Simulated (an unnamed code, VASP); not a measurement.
## Two plane-wave programs on CaCeAs2

```xyz
8
Lattice="4.1878 0.0000 0.0000 0.0000 4.1878 0.0000 0.0000 0.0000 10.8103" Properties=species:S:1:pos:R:3 pbc="T T T"
Ca    3.1408    1.0469    0.0000
Ca    1.0469    3.1408    0.0000
As    1.0469    1.0469    1.8886
As    3.1408    3.1408    8.9217
As    3.1408    1.0469    5.4052
As    1.0469    3.1408    5.4052
Ce    1.0469    1.0469    7.8840
Ce    3.1408    3.1408    2.9263
```

The cell was built by a generator and needn't be a form met in nature.

Alike in both runs: task single point; functional PBE; k mesh 4 × 4 × 2; no spin polarisation.

```csv
,VASP,unnamed code
version,VASP 6.6.1,unnamed code
potentials or method,"VASP PAW PBE potentials, release 64 (Ca_sv, As, Ce)",PAW plane waves
plane-wave cutoff (eV),520,420
occupations,"fermi-dirac, width 0.1 eV",fermi-dirac
valence electrons in the cell,64,104
```

VASP gave:

* gap on the k mesh at the Fermi level (eV): none
* pressure (GPa): 3.8
* largest component of the traceless stress (GPa): 1.88
* rms of the force components (eV/Å): 0.723

Q: Estimate the unnamed code's values.

A: gap on the k mesh at the Fermi level (eV): none; pressure (GPa): 3.7; largest component of the traceless stress (GPa): 1.86; rms of the force components (eV/Å): 0.715.

A gap of «none» marks a metal or a gap that the smearing closes. The two sets of potentials don't hold the same shells in valence. The unnamed code warned: «stress_scf_threshold_loose».

Caveats: the k mesh is coarse (spacing up to 0.38 Å⁻¹), so the values aren't converged; without U or exact exchange the f levels are misplaced, which can close gaps and shift moments and volumes; forces of over 1 eV/Å show positions far from the minimum, so gaps and moduli don't describe the material at rest. Spin-orbit coupling is left out, which matters for the levels of Ce. Spin polarisation is off, so any magnetic state and its effect on volume and gap are missing.

Cost of the runs:

|  | VASP | unnamed code |
| --- | --- | --- |
| wall time | not given | 14 s |
| run on | 1 core | 1 thread |
| processor | Intel Xeon Platinum 8488C (Sapphire Rapids) | Arm Neoverse V1 |
| launch command | `mpirun -np 1 vasp_std > vasp.out` | `dft run input.yaml --threads 1 --pin off --max-ram 2560MiB --backend cpu --events-out ev --progress --plain --runs-dir out` |

Each run was timed once on a shared host, so it is rough. A run may also have computed things that aren't shown. The unnamed code was a development build.
